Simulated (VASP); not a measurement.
These are rev-vdW-DF2, VASP's PBE PAW potentials (set 64) (plane waves; VASP) values and carry that method's errors.

Input for VASP

INCAR:
```
! general
SYSTEM  =TiS2
PREC    =Accurate
ENCUT   =520   ! plane-wave cut-off (eV)
LREAL   =.False.   ! projection in real space or not
LASPH   =.True.   ! aspherical one-centre terms
ICHARG  =11   ! fixed density

! electronic loop
EDIFF   =1E-7
NELM    =100   ! most electronic steps
ALGO    =Normal   ! blocked Davidson
LMAXMIX =4   ! l cut-off of mixed one-centre charges

! smearing
ISMEAR  =0   ! Gaussian
SIGMA   =0.05   ! width (eV)

! functional
GGA     =MK
LUSE_VDW=.True.
AGGAC   =0.0
PARAM1  =0.1234568
PARAM2  =0.7114
ZAB_VDW =-1.8867

! output
LWAVE   =.False.
LCHARG  =.False.
LORBIT  =11   ! lm-projected
```

File POSCAR:
```
TiS2
1
    1.6918266519    -2.9303300827     0.0000000000
    1.6918266519     2.9303300827     0.0000000000
    0.0000000000     0.0000000000     5.6917437191
Ti S
1 2
Direct
  0.0000000000   0.0000000000   0.0000000000
  0.3333330000   0.6666670000   0.2509534971
  0.6666670000   0.3333330000   0.7490465029
```

KPOINTS:
```
k-points along high-symmetry lines
10
Line-mode
Reciprocal
  0.000000   0.000000   0.000000 ! GAMMA
  0.500000  -0.000000   0.000000 ! M

  0.500000  -0.000000   0.000000 ! M
  0.333333   0.333333   0.000000 ! K

  0.333333   0.333333   0.000000 ! K
  0.000000   0.000000   0.000000 ! GAMMA

  0.000000   0.000000   0.000000 ! GAMMA
  0.000000   0.000000   0.500000 ! A

  0.000000   0.000000   0.500000 ! A
  0.500000  -0.000000   0.500000 ! L

  0.500000  -0.000000   0.500000 ! L
  0.333333   0.333333   0.500000 ! H

  0.333333   0.333333   0.500000 ! H
  0.000000   0.000000   0.500000 ! A

  0.500000  -0.000000   0.500000 ! L
  0.500000  -0.000000   0.000000 ! M

  0.333333   0.333333   0.500000 ! H
  0.333333   0.333333   0.000000 ! K
```

POTCAR, in this order: Ti_sv S (PBE.64 set). Program: vasp_std. Read from the step before: CHGCAR.

The run wrote:

**OUTCAR**
```
 ion  position               nearest neighbor table
   1  0.000  0.000  0.000-   2 2.42   3 2.42   3 2.42   2 2.42   3 2.42   2 2.42
   2  0.333  0.667  0.251-   1 2.42   1 2.42   1 2.42
   3  0.667  0.333  0.749-   1 2.42   1 2.42   1 2.42
  LATTYP: Found a hexagonal cell.
 ALAT       =     3.3836536190
 C/A-ratio  =     1.6821295440
 Subroutine PRICEL returns:
 Original cell was already a primitive cell.
 Subroutine GETGRP returns: Found 12 space group operations
The static configuration has the point symmetry D_3d.
The dynamic configuration has the point symmetry D_3d.
 Subroutine INISYM returns: Found 12 space group operations
   k-points           NKPTS =     90   k-points in BZ     NKDIM =     90   number of bands    NBANDS=     16
   number of dos      NEDOS =    301   number of ions     NIONS =      3
   total plane-waves  NPLWV =  32928
   dimension x,y,z NGX =    28 NGY =   28 NGZ =   42
   dimension x,y,z NGXF=    56 NGYF=   56 NGZF=   84
   ions per type =               1   2
   PREC   = accura    normal or accurate (medium, high low for compatibility)
   ISTART =      0    job   : 0-new  1-cont  2-samecut
   ICHARG =     11    charge: 1-file 2-atom 10-const
   ISPIN  =      1    spin polarized calculation?
   LNONCOLLINEAR =      F non collinear calculations
   LSORBIT =      F    spin-orbit coupling
...
```

OSZICAR:
```
       N       E                     dE             d eps       ncg     rms          rms(c)
DAV:   1     0.204128147394E+03    0.20413E+03   -0.12266E+04  2880   0.152E+03
DAV:   2     0.372207758780E+01   -0.20041E+03   -0.19856E+03  3304   0.383E+02
DAV:   3    -0.136413117716E+02   -0.17363E+02   -0.16951E+02  4608   0.103E+02
DAV:   4    -0.141522896574E+02   -0.51098E+00   -0.50652E+00  3496   0.174E+01
DAV:   5    -0.141778525427E+02   -0.25563E-01   -0.25543E-01  4552   0.317E+00
DAV:   6    -0.141781259929E+02   -0.27345E-03   -0.27338E-03  3664   0.312E-01
DAV:   7    -0.141781345309E+02   -0.85379E-05   -0.85371E-05  4640   0.443E-02
DAV:   8    -0.141781346546E+02   -0.12374E-06   -0.12422E-06  3624   0.463E-03
DAV:   9    -0.141781346595E+02   -0.48972E-08   -0.42856E-08  3160   0.748E-04
   1 F= -.14178135E+02 E0= -.14176167E+02  d E =-.393625E-02
```

File OUTCAR:
```
 val. band max:        5.6195864713   @ k =   0.0000   0.0000   0.1667

 cond. band min:       5.6398000926   @ k =   0.5000   0.0000   0.2222



 k-point     1 :       0.0000    0.0000    0.0000
  band No.  band energies     occupation
      1     -51.9116      2.00000
      2     -28.2600      2.00000
      3     -28.2116      2.00000
      4     -28.2116      2.00000
      5      -8.2587      2.00000
      6      -6.5618      2.00000
      7       0.1071      2.00000
      8       2.7829      2.00000
      9       2.7829      2.00000
     10       5.4946      1.99960
     11       5.6672      0.18025
     12       5.6672      0.18017
     13       6.0138      0.00000
     14       6.0138      0.00000
     15       6.3823      0.00000
     16       8.9983      0.00000

 k-point     2 :       0.0556    0.0000    0.0000
  band No.  band energies     occupation
      1     -51.9112      2.00000
      2     -28.2591      2.00000
      3     -28.2159      2.00000
      4     -28.2126      2.00000
      5      -8.2212      2.00000
      6      -6.5532      2.00000
      7       0.1536      2.00000
      8       2.7080      2.00000
      9       2.7964      2.00000
     10       5.2638      2.00000
     11       5.4133      2.00000
     12       5.5020      1.99914
     13       6.1453      0.00000
     14       6.2527      0.00000
     15       6.4662      0.00000
     16       8.9049      0.00000

 k-point     3 :       0.1111    0.0000    0.0000
  band No.  band energies     occupation
      1     -51.9100      2.00000
      2     -28.2567      2.00000
      3     -28.2281      2.00000
      4     -28.2154      2.00000
      5      -8.1105      2.00000
      6      -6.5283      2.00000
      7       0.2911      2.00000
      8       2.5144      2.00000
      9       2.8334      2.00000
     10       4.5651      2.00000
     11       5.0539      2.00000
     12       5.4683      1.99998
     13       6.1472      0.00000
     14       6.5616      0.00000
...
```

The density is held fixed in this step, so its total energy and stress have no physical meaning.

The compound is TiS2 in the 1T layered structure. It was relaxed first.
